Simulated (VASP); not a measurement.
Input:

```
CoTi
1.0
    2.99000     0.00000     0.00000
    0.00000     2.99000     0.00000
    0.00000     0.00000     2.99000
Ti Co
1 1
Direct
  0.00000   0.00000   0.00000
  0.50000   0.50000   0.50000
```

The numbers are results of vdW-DF-cx, VASP's PBE PAW potentials (set 64) (plane waves; VASP 6.6.1), not measurements. Numerical set-up: 520 eV cut-off, 11×11×11 Γ-centred mesh, first-order Methfessel-Paxton smearing of 0.10 eV, potentials Ti_sv Co.

Energy and stress use the plane-wave basis of the starting cell.

Question: The ions, cell shape and volume are relaxed. Give the cell that the relaxation ends in.

Answer: 
```
CoTi
1.0
    2.93632     0.00000     0.00000
    0.00000     2.93632     0.00000
    0.00000     0.00000     2.93632
Ti Co
1 1
Direct
  0.00000   0.00000   0.00000
  0.50000   0.50000   0.50000
```
Space group Pm-3m (221), at a tolerance of 0.03 Å.

Question: How do energy and volume change from the first to the last step?

Answer: The energy (σ→0) changes by -22.0 meV/atom and the volume by -5.3 %, in 3 ionic steps.

```csv
step,E(σ→0) (eV),max force (eV/Å),pressure (GPa),volume (Å³)
1,-10.7845,0.000,-9.39,26.73
2,-10.7703,0.000,13.34,23.82
3,-10.8285,0.000,-0.12,25.32
```

The compound is TiCo in the CsCl type structure. This run relaxes it. Symmetry was kept, so distortions that lower it aren't found. The run is not spin-polarised, so no magnetic state was tried. The electron count is odd and the run is not spin-polarised, which forces a metal.
